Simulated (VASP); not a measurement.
A VASP 6.6.1 single-point calculation on CaTiO$_{3}$

INCAR

```
NBANDS = 28
LCHARG = .FALSE.
SIGMA = 0.02
IBRION = -1
GGA = PE
ISIF = 2
NSW = 0
ISMEAR = -1
NELM = 120
LREAL = .FALSE.
LASPH = .TRUE.
ENCUT = 520
PREC = Accurate
LWAVE = .FALSE.
EDIFF = 1E-7
```

KPOINTS

```
KPOINTS created by Atomic Simulation Environment
0
Monkhorst-Pack
6 6 6
0 0 0
```

POSCAR

```
Ca Ti O
 1.0000000000000000
     3.8520182937000000    0.0000000000000000    0.0000000000000000
     0.0000000000000000    3.8520182937000000    0.0000000000000000
     0.0000000000000000    0.0000000000000000    3.9290586595999999
 Ca  Ti  O
   1   1   3
Cartesian
  0.0000000000000000  0.0000000000000000  0.0000000000000000
  1.9260091468500000  1.9260091468500000  1.9645293298000004
  1.9260091468500000  1.9260091468500000  0.0000000000000000
  1.9260091468500000  0.0000000000000000  1.9645293298000004
  0.0000000000000000  1.9260091468500000  1.9645293298000004
```

The recommended PBE PAW datasets give the neutral cell 40 valence electrons.

Command

```
mpirun -np 1 vasp_std
```

OSZICAR

```
N       E                     dE             d eps       ncg     rms          rms(c)
DAV:   1     0.481890660047E+03    0.48189E+03   -0.21179E+04  1008   0.160E+03
DAV:   2     0.586001547716E+01   -0.47603E+03   -0.45625E+03  1136   0.466E+02
DAV:   3    -0.472481593819E+02   -0.53108E+02   -0.52113E+02  1452   0.150E+02
DAV:   4    -0.499212489596E+02   -0.26731E+01   -0.26680E+01  1452   0.306E+01
DAV:   5    -0.499963898341E+02   -0.75141E-01   -0.75111E-01  1452   0.472E+00    0.246E+01
DAV:   6    -0.400184125001E+02    0.99780E+01   -0.57038E+01  1316   0.681E+01    0.800E+00
DAV:   7    -0.401326637751E+02   -0.11425E+00   -0.80280E+00  1340   0.206E+01    0.648E+00
DAV:   8    -0.400840469072E+02    0.48617E-01   -0.74317E-01  1384   0.735E+00    0.226E+00
DAV:   9    -0.401042369422E+02   -0.20190E-01   -0.16848E-01  1300   0.272E+00    0.951E-01
DAV:  10    -0.400957112098E+02    0.85257E-02   -0.61147E-02  1392   0.189E+00    0.355E-01
DAV:  11    -0.400952129622E+02    0.49825E-03   -0.10367E-02  1392   0.860E-01    0.150E-01
DAV:  12    -0.400950579832E+02    0.15498E-03   -0.10156E-03  1204   0.284E-01    0.877E-02
DAV:  13    -0.400949787084E+02    0.79275E-04   -0.67646E-04  1228   0.256E-01    0.264E-02
DAV:  14    -0.400949835886E+02   -0.48802E-05   -0.60643E-05  1364   0.554E-02    0.182E-02
DAV:  15    -0.400949783021E+02    0.52866E-05   -0.24341E-05  1228   0.481E-02    0.199E-03
DAV:  16    -0.400949784884E+02   -0.18630E-06   -0.17159E-06  1344   0.104E-02    0.184E-03
DAV:  17    -0.400949784674E+02    0.20978E-07   -0.10084E-07   956   0.227E-03
   1 F= -.40094978E+02 E0= -.40094978E+02  d E =-.307327E-13
```

Standard output (part)

```
POSCAR found type information on POSCAR CaTiO
 POSCAR found :  3 types and       5 ions
 LDA part: xc-table for (Slater+PW92), standard interpolation
 POSCAR, INCAR and KPOINTS ok, starting setup
 WAVECAR not read
 entering main loop
```

From OUTCAR

```
k-points           NKPTS =     18   k-points in BZ     NKDIM =     18   number of bands    NBANDS=     28

   NELECT =      40.0000    total number of electrons

   dimension x,y,z NGX =    30 NGY =   30 NGZ =   30
   dimension x,y,z NGXF=    60 NGYF=   60 NGZF=   60

  energy-cutoff  :      520.00
  volume of cell :       58.30
      direct lattice vectors                 reciprocal lattice vectors
     3.852018294  0.000000000  0.000000000     0.259604167  0.000000000  0.000000000
     0.000000000  3.852018294  0.000000000     0.000000000  0.259604167  0.000000000
     0.000000000  0.000000000  3.929058660     0.000000000  0.000000000  0.254513889

 k-points in reciprocal lattice and weights: KPOINTS created by Atomic Simulation Env
   0.08333333  0.08333333  0.08333333       0.037
   0.25000000  0.08333333  0.08333333       0.074
   0.41666667  0.08333333  0.08333333       0.074
   0.25000000  0.25000000  0.08333333       0.037
   0.41666667  0.25000000  0.08333333       0.074
   0.41666667  0.41666667  0.08333333       0.037
   0.08333333  0.08333333  0.25000000       0.037
   0.25000000  0.08333333  0.25000000       0.074
   ...

 E-fermi :   4.8183

 k-point     1 :       0.0833    0.0833    0.0833
  band No.  band energies     occupation
      1     -52.1071      2.00000
      2     -35.0274      2.00000
      3     -28.3732      2.00000
      4     -28.3731      2.00000
      5     -28.3558      2.00000
      6     -16.0137      2.00000
      7     -15.9963      2.00000
      8     -15.9906      2.00000
      9     -13.1379      2.00000
     10     -12.1888      2.00000
     11     -12.1047      2.00000
     12       1.0471      2.00000
     13       1.2142      2.00000
     14       1.2758      2.00000
     15       2.7648      2.00000
     16       2.8069      2.00000
     17       3.2389      2.00000
     18       3.4268      2.00000
     19       3.6385      2.00000
     20       3.6501      2.00000
     21       6.4783      0.00000
     22       6.5362      0.00000
     23       6.5693      0.00000
     24       8.9736      0.00000
     25       9.0947      0.00000
     26       9.3293      0.00000
     27       9.3737      0.00000
     28       9.9720      0.00000

 k-point     2 :       0.2500    0.0833    0.0833
  band No.  band energies     occupation
      1     -52.1063      2.00000
      2     -35.0247      2.00000
      3     -28.4098      2.00000
      4     -28.3717      2.00000
      5     -28.3543      2.00000
      6     -16.1010      2.00000
      7     -15.9979      2.00000
      8     -15.9864      2.00000
      9     -12.8661      2.00000
     10     -12.1196      2.00000
     11     -12.0164      2.00000
     12       0.5741      2.00000
     13       1.1294      2.00000
     14       1.2572      2.00000
     15       2.0586      2.00000
     16       2.1190      2.00000
     17       2.7496      2.00000
     18       3.0992      2.00000
     19       3.3414      2.00000
     20       3.5138      2.00000
     21       6.5782      0.00000
     22       7.3525      0.00000
     23       7.3790      0.00000
     24       9.0373      0.00000
     25       9.7558      0.00000
     26       9.9248      0.00000
     27      10.2384      0.00000
     28      10.6751      0.00000

 ...

  Total        1.0115991      1.0115991     -0.6787295      0.0000000     -0.0000000      0.0000000
  in kB       27.8005787     27.8005787    -18.6527173      0.0000000     -0.0000000      0.0000000
  external PRESSURE =      12.3161467 kB  Pullay stress =       0.0000000 kB

 POSITION                                       TOTAL-FORCE (eV/Angst)
 -----------------------------------------------------------------------------------
      0.00000      0.00000      0.00000         0.000000      0.000000      0.000000
      1.92601      1.92601      1.96453         0.000000      0.000000      0.000000
      1.92601      1.92601      0.00000         0.000000      0.000000      0.000000
      1.92601      0.00000      1.96453         0.000000      0.000000      0.000000
      0.00000      1.92601      1.96453         0.000000      0.000000      0.000000
 -----------------------------------------------------------------------------------
    total drift:                                0.000000      0.000000     -0.000000

  FREE ENERGIE OF THE ION-ELECTRON SYSTEM (eV)
  ---------------------------------------------------
  free  energy   TOTEN  =       -40.0949784674 eV

  energy  without entropy=      -40.0949784674  energy(sigma->0) =      -40.09497847
```

It converged. Results: gap between bands v and c on the k mesh 2.22 eV; least direct gap on the k mesh 2.83 eV; pressure 1.2 GPa. Band v is the last that the valence electrons fill when counted band by band, and c is the next.

The shifted mesh misses Γ, so a band edge there is missed.

On sound settings PBE gives a gap of 1.83 eV on its mesh and a pressure of 1.2 GPa for the intended cell.

The run took about 36 s on one core of a shared host (Intel Xeon Platinum 8488C) and held 0.18 GiB at most.
